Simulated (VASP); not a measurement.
These are PBE GGA, VASP's PBE PAW potentials (set 64) (plane waves; VASP) values and carry that method's errors.

A VASP calculation is set up with these files.

**KPOINTS**
```
Automatic mesh
0
Gamma
10 6 1
0 0 0
```

**INCAR**
```
SYSTEM = Ta(211) slab
PREC = Normal
ENCUT = 400
EDIFF = 1E-6
NELM = 100
ALGO = Normal
LREAL = .FALSE.
LASPH = .TRUE.
ISMEAR = 1
SIGMA = 0.1
GGA = PE
LMAXMIX = 6
LWAVE = .FALSE.
LCHARG = .FALSE.
NELMIN = 4
LDIPOL = .TRUE.
IDIPOL = 3
DIPOL = 0.5 0.5 0.5
LVHAR = .TRUE.
LORBIT = 11
```

### POSCAR
```
Ta(211) slab
59.9935760
  0.0479198570   0.0000000000   0.0000000000
  0.0000000000   0.0782527983   0.0000000000
  0.0000000000   0.0000000000   0.5000000024
Ta
11
Cartesian
  0.0137008857   0.0391263992   0.1398758218
  0.0337865716   0.0000000000   0.1587588426
  0.0477676722   0.0391263992   0.1822618333
  0.0159095857   0.0000000000   0.2048724126
  0.0323812055   0.0391263992   0.2271924877
  0.0000000000   0.0000000000   0.2500000012
  0.0155386515   0.0391263992   0.2728075147
  0.0320102713   0.0000000000   0.2951275898
  0.0001521848   0.0391263992   0.3177381691
  0.0141332855   0.0000000000   0.3412411598
  0.0342189713   0.0391263992   0.3601241806
```

POTCAR, in this order: Ta_pv (PBE.64 set). Program: vasp_std. Read from the step before: WAVECAR.

Output

**OSZICAR**
```
       N       E                     dE             d eps       ncg     rms          rms(c)
DAV:   1    -0.125396950298E+03   -0.12540E+03   -0.17853E-04  4336   0.553E-02    0.366E-02
DAV:   2    -0.125400483031E+03   -0.35327E-02   -0.14403E-02  4752   0.459E-01    0.306E-01
DAV:   3    -0.125396888849E+03    0.35942E-02   -0.12079E-02  5040   0.432E-01    0.168E-02
DAV:   4    -0.125396898731E+03   -0.98817E-05   -0.17344E-04  4256   0.463E-02    0.441E-03
DAV:   5    -0.125396899705E+03   -0.97455E-06   -0.11441E-05  3768   0.131E-02    0.220E-03
DAV:   6    -0.125396899742E+03   -0.36269E-07   -0.12548E-06  2456   0.688E-03
   1 F= -.12539690E+03 E0= -.12539399E+03  d E =-.874008E-02
```

OUTCAR:
```
------------------------ aborting loop because EDIFF is reached ----------------------------------------
  FORCE on cell =-STRESS in cart. coord.  units (eV):
  Direction    XX          YY          ZZ          XY          YZ          ZX
  --------------------------------------------------------------------------------------
  Total       -4.4649522     -4.8959919     -0.7060353      0.0000000      0.0000000      0.7491059
  in kB      -17.6696421    -19.3754424     -2.7940706      0.0000000      0.0000000      2.9645186
  external PRESSURE =     -13.2797184 kB  Pullay stress =       0.0000000 kB
  volume of cell :      404.86
      direct lattice vectors                 reciprocal lattice vectors
     2.874883583  0.000000000  0.000000000     0.347840172  0.000000000  0.000000000
     0.000000000  4.694665203  0.000000000     0.000000000  0.213007735  0.000000000
     0.000000000  0.000000000 29.996788145     0.000000000  0.000000000  0.033336902
 POSITION                                       TOTAL-FORCE (eV/Angst)
 -----------------------------------------------------------------------------------
      0.82197      2.34733      8.39165        -0.049926     -0.000000      0.059890
      2.02698      0.00000      9.52451        -0.062650      0.000000      0.029168
      2.86575      2.34733     10.93454         0.038582     -0.000000     -0.049767
      0.95447      0.00000     12.29103         0.059797      0.000000     -0.015842
      1.94266      2.34733     13.63009        -0.014766      0.000000     -0.008671
      0.00000      0.00000     14.99839        -0.000000      0.000000      0.000000
      0.93222      2.34733     16.36670         0.014766      0.000000      0.008671
      1.92041      0.00000     17.70576        -0.059797      0.000000      0.015842
      0.00913      2.34733     19.06225        -0.038582      0.000000      0.049767
      0.84791      0.00000     20.47228         0.062650      0.000000     -0.029168
      2.05292      2.34733     21.60514         0.049926      0.000000     -0.059890
 -----------------------------------------------------------------------------------
    total drift:                                0.000000      0.000000     -0.000000
  FREE ENERGIE OF THE ION-ELECTRON SYSTEM (eV)
  ---------------------------------------------------
  free  energy   TOTEN  =      -125.3968997415 eV

  energy  without entropy=     -125.3881596615  energy(sigma->0) =     -125.39398638

 total charge

# of ion       s       p       d       tot
------------------------------------------
    1        0.402   6.059   2.407   8.868
    2        0.371   6.144   2.338   8.853
    3        0.371   6.172   2.418   8.961
    4        0.366   6.170   2.349   8.886
    5        0.368   6.167   2.363   8.899
    6        0.366   6.164   2.381   8.911
    7        0.368   6.167   2.363   8.899
    8        0.366   6.170   2.349   8.886
    9        0.371   6.172   2.418   8.961
   10        0.371   6.144   2.338   8.853
   11        0.402   6.059   2.407   8.868
--------------------------------------------------
tot          4.123  67.588  26.133  97.844
```
(Selected blocks of OUTCAR.)

### OUTCAR
```
 val. band max:        0.7977433431   @ k =   0.2000   0.5000   0.0000

 cond. band min:       0.8048427222   @ k =   0.3000   0.1667   0.0000


 Fermi energy:         0.7983159022

 k-point     1 :       0.0000    0.0000    0.0000
  band No.  band energies     occupation
      1     -33.6728      2.00000
      2     -33.6715      2.00000
      3     -33.6555      2.00000
      4     -33.6516      2.00000
      5     -33.4121      2.00000
      6     -33.2857      2.00000
      7     -33.2835      2.00000
      8     -33.2451      2.00000
      9     -33.1382      2.00000
     10     -33.1067      2.00000
     11     -33.0905      2.00000
     12     -32.9913      2.00000
     13     -32.9674      2.00000
     14     -32.9496      2.00000
     15     -32.8756      2.00000
     16     -32.8680      2.00000
     17     -32.8662      2.00000
     18     -32.7215      2.00000
     19     -32.7145      2.00000
     20     -32.6682      2.00000
     21     -32.6610      2.00000
     22     -32.5900      2.00000
     23     -32.5505      2.00000
     24     -32.4971      2.00000
     25     -32.4949      2.00000
     26     -32.4581      2.00000
     27     -32.4564      2.00000
     28     -32.4405      2.00000
     29     -32.4264      2.00000
     30     -32.3801      2.00000
     31     -32.3709      2.00000
     32     -32.3662      2.00000
     33     -32.3495      2.00000
     34      -6.8866      2.00000
     35      -6.3397      2.00000
     36      -5.4565      2.00000
     37      -4.4087      2.00000
     38      -3.4242      2.00000
     39      -3.2285      2.00000
     40      -2.9196      2.00000
     41      -2.3748      2.00000
     42      -2.3349      2.00000
     43      -1.8906      2.00000
     44      -1.8016      2.00000
     45      -0.6976      2.00000
     46      -0.6693      2.00000
     47      -0.6673      2.00000
     48      -0.6338      2.00000
     49      -0.5138      2.00000
     50      -0.2840      2.00000
     51      -0.2022      2.00000
...
```

The run did not end as a converged relaxation.  Unless said otherwise, spin-orbit coupling is left out, though it shifts the bands of the heavy elements here.

The cell is a thin slab with vacuum, built from Ta (bcc): (211) face.
